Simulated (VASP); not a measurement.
Method: vdW-DF-cx, VASP's PBE PAW potentials (set 64) (plane waves; VASP).

VASP input:

### KPOINTS
```
k-points along high-symmetry lines
15
Line-mode
Reciprocal
  0.000000   0.000000   0.000000 ! GAMMA
  0.500000   0.000000   0.500000 ! X

  0.500000   0.000000   0.500000 ! X
  0.625000   0.250000   0.625000 ! U

  0.375000   0.375000   0.750000 ! K
  0.000000   0.000000   0.000000 ! GAMMA

  0.000000   0.000000   0.000000 ! GAMMA
  0.500000   0.500000   0.500000 ! L

  0.500000   0.500000   0.500000 ! L
  0.500000   0.250000   0.750000 ! W

  0.500000   0.250000   0.750000 ! W
  0.500000   0.000000   0.500000 ! X
```

File POSCAR:
```
Li2Se
1.0
  0.0000000000   2.9975978979   2.9975978979
  2.9975978979   0.0000000000   2.9975978979
  2.9975978979   2.9975978979   0.0000000000
Li Se
2 1
Cart
  1.4987989489   1.4987989489   1.4987989489
  4.4963968468   4.4963968468   4.4963968468
  0.0000000000   0.0000000000   0.0000000000
```

INCAR:
```
AGGAC = 0.0
ALGO = Normal
EDIFF = 1E-7
ENCUT = 520
GGA = CX
ICHARG = 11
ISMEAR = 0
LASPH = T
LCHARG = F
LMAXMIX = 4
LORBIT = 11
LREAL = F
LUSE_VDW = T
LWAVE = F
NELM = 100
PREC = Accurate
SIGMA = 0.05
SYSTEM = Li2Se
```

POTCAR, in this order: Li_sv Se (PBE.64 set). Program: vasp_std. Read from the step before: CHGCAR.

Output

**OUTCAR**
```
 ion  position               nearest neighbor table
   1  0.250  0.250  0.250-   3 2.60   3 2.60   3 2.60   3 2.60
   2  0.750  0.750  0.750-   3 2.60   3 2.60   3 2.60   3 2.60
   3  0.000  0.000  0.000-   2 2.60   2 2.60   2 2.60   1 2.60   1 2.60   1 2.60   2 2.60   1 2.60
  LATTYP: Found a face centered cubic cell.
 ALAT       =     5.9951957958
 Subroutine PRICEL returns:
 Original cell was already a primitive cell.
 Subroutine GETGRP returns: Found 48 space group operations
The static configuration has the point symmetry O_h .
The dynamic configuration has the point symmetry O_h .
 Subroutine INISYM returns: Found 48 space group operations
   k-points           NKPTS =     90   k-points in BZ     NKDIM =     90   number of bands    NBANDS=     10
   number of dos      NEDOS =    301   number of ions     NIONS =      3
   total plane-waves  NPLWV =  32768
   dimension x,y,z NGX =    32 NGY =   32 NGZ =   32
   dimension x,y,z NGXF=    64 NGYF=   64 NGZF=   64
   ions per type =               2   1
   PREC   = accura    normal or accurate (medium, high low for compatibility)
   ISTART =      0    job   : 0-new  1-cont  2-samecut
   ICHARG =     11    charge: 1-file 2-atom 10-const
   ISPIN  =      1    spin polarized calculation?
   LNONCOLLINEAR =      F non collinear calculations
   LSORBIT =      F    spin-orbit coupling
   INIWAV =      1    electr: 0-lowe 1-rand  2-diag
   ENCUT  =  520.0 eV  38.22 Ry    6.18 a.u.   7.88  7.88  7.88*2*pi/ulx,y,z
   NELM   =    100;   NELMIN=  2; NELMDL= -5     # of ELM steps
   EDIFF  = 0.1E-06   stopping-criterion for ELM
   LREAL  =      F    real-space projection
   NLSPLINE    = F    spline interpolate recip. space projectors
   LMAXMIX     =    4 max onsite mixed and CHGCAR
   VOSKOWN=      0    Vosko Wilk Nusair interpolation
   EDIFFG = 0.1E-05   stopping-criterion for IOM
   NSW    =      0    number of steps for IOM
   NBLOCK =      1;   KBLOCK =      1    inner block; outer block
   IBRION =     -1    ionic relax: 0-MD 1-quasi-New 2-CG
   NFREE  =      0    steps in history (QN), initial steepest desc. (CG)
   ISIF   =      2    stress and relaxation
   ISYM   =      2    0-nonsym 1-usesym 2-fastsym
   TEIN   =    0.0    initial temperature
   TEBEG  =    0.0;   TEEND  =   0.0 temperature during run
   SMASS  =  -3.00    Nose mass-parameter (am)
   PSTRESS=    0.0 pullay stress
   NELECT =      12.0000    total number of electrons
   EFERMI =   0.00;   METHOD = LEGACY
   ISMEAR =     0;   SIGMA  =   0.05  broadening in eV -4-tet -1-fermi 0-gaus
   IALGO  =     38    algorithm
   LDIAG  =      T    sub-space diagonalisation (order eigenvalues)
   IMIX   =      4    mixing-type and parameters
     AMIX     =   0.40;   BMIX     =  1.00
     AMIX_MAG =   1.60;   BMIX_MAG =  1.00
     AMIN     =   0.10
   GGA     = CX    functional components
   VOSKOWN =     0    Vosko Wilk Nusair interpolation
   LHFCALC =     F    Hartree Fock is set to
   LHFONE  =     F    Hartree Fock one center treatment
   AEXX    =    0.0000 exact exchange contribution
   LUSE_VDW   =     T    switch on vdW DFT
   IVDW    =     0    specifies the selected vdW correction
   LEPSILON=     F    determine dielectric tensor
   LRPA    =     F    only Hartree local field effects (RPA)
  energy-cutoff  :      520.00
  volume of cell :       53.87
      direct lattice vectors                 reciprocal lattice vectors
     0.000000000  2.997597898  2.997597898    -0.166800224  0.166800224  0.166800224
     2.997597898  0.000000000  2.997597898     0.166800224 -0.166800224  0.166800224
     2.997597898  2.997597898  0.000000000     0.166800224  0.166800224 -0.166800224
 k-point     1 :   0.0000 0.0000 0.0000  plane waves:    1459
 k-point     2 :   0.0357 0.0000 0.0357  plane waves:    1455
 k-point     3 :   0.0714 0.0000 0.0714  plane waves:    1443
 k-point     4 :   0.1071 0.0000 0.1071  plane waves:    1435
 k-point     5 :   0.1429 0.0000 0.1429  plane waves:    1439
 k-point     6 :   0.1786 0.0000 0.1786  plane waves:    1447
 k-point     7 :   0.2143 0.0000 0.2143  plane waves:    1459
 k-point     8 :   0.2500 0.0000 0.2500  plane waves:    1475
...
```

### OSZICAR
```
       N       E                     dE             d eps       ncg     rms          rms(c)
DAV:   1     0.407049077839E+02    0.40705E+02   -0.58981E+03  1800   0.118E+03
DAV:   2    -0.141692509676E+01   -0.42122E+02   -0.39664E+02  2232   0.183E+02
DAV:   3    -0.694569861448E+01   -0.55288E+01   -0.55151E+01  3212   0.532E+01
DAV:   4    -0.719766378000E+01   -0.25197E+00   -0.25170E+00  2486   0.115E+01
DAV:   5    -0.720167006133E+01   -0.40063E-02   -0.40060E-02  2682   0.147E+00
DAV:   6    -0.720172644435E+01   -0.56383E-04   -0.56383E-04  2550   0.154E-01
DAV:   7    -0.720172762299E+01   -0.11786E-05   -0.11786E-05  2798   0.175E-02
DAV:   8    -0.720172765762E+01   -0.34632E-07   -0.34642E-07  2442   0.223E-03
   1 F= -.72017277E+01 E0= -.72017277E+01  d E =-.183669E-11
```

OUTCAR:
```
 val. band max:        1.0109679436   @ k =   0.0000   0.0000   0.0000

 cond. band min:       3.9461722538   @ k =   0.5000   0.0000   0.5000



 k-point     1 :       0.0000    0.0000    0.0000
  band No.  band energies     occupation
      1     -43.4063      2.00000
      2     -43.3817      2.00000
      3     -10.3873      2.00000
      4       1.0110      2.00000
      5       1.0110      2.00000
      6       1.0110      2.00000
      7       4.4140      0.00000
      8       6.7261      0.00000
      9       6.7263      0.00000
     10       6.7263      0.00000

 k-point     2 :       0.0357    0.0000    0.0357
  band No.  band energies     occupation
      1     -43.4062      2.00000
      2     -43.3818      2.00000
      3     -10.3818      2.00000
      4       0.9536      2.00000
      5       0.9855      2.00000
      6       0.9855      2.00000
      7       4.4847      0.00000
      8       6.7332      0.00000
      9       6.7707      0.00000
     10       6.7709      0.00000

 k-point     3 :       0.0714    0.0000    0.0714
  band No.  band energies     occupation
      1     -43.4058      2.00000
      2     -43.3820      2.00000
      3     -10.3655      2.00000
      4       0.7973      2.00000
      5       0.9122      2.00000
      6       0.9122      2.00000
      7       4.6759      0.00000
      8       6.7538      0.00000
      9       6.9012      0.00000
     10       6.9013      0.00000

 k-point     4 :       0.1071    0.0000    0.1071
  band No.  band energies     occupation
      1     -43.4053      2.00000
      2     -43.3825      2.00000
      3     -10.3391      2.00000
      4       0.5764      2.00000
      5       0.7996      2.00000
      6       0.7997      2.00000
      7       4.9348      0.00000
      8       6.7870      0.00000
      9       7.1085      0.00000
     10       7.1086      0.00000

 k-point     5 :       0.1429    0.0000    0.1429
  band No.  band energies     occupation
...
```

The density is held fixed in this step, so its total energy and stress have no physical meaning.

The compound is Li2Se in the antifluorite structure. It was relaxed first.
